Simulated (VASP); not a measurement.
Given:

```
CELL_PARAMETERS angstrom
      2.21010    -3.43830     0.00000
      2.21010     3.43830     0.00000
      0.00000     0.00000    12.67975
ATOMIC_POSITIONS crystal
  Hg 0.64239 0.35761 0.83277
  Hg 0.35761 0.64239 0.33277
  Br 0.63394 0.36606 0.46115
  Br 0.36606 0.63394 0.96115
  Br 0.92222 0.07778 0.70608
  Br 0.07778 0.92222 0.20608
```

These are PBEsol GGA, VASP's PBE PAW potentials (set 64) (plane waves; VASP) values and carry that method's errors. Settings: 400 eV cut-off, 8×8×3 Γ-centred mesh, Gaussian smearing of 0.010 eV, potentials Hg Br.

**Question.** Predict the energy per atom (σ→0).

**Answer.** 
| Quantity | Value |
|---|---|
| energy per atom (σ→0) | -1.859 eV/atom |

Only differences to runs with the same potentials and settings are physical.

The compound is HgBr2 in the sg36 structure. It was relaxed first.
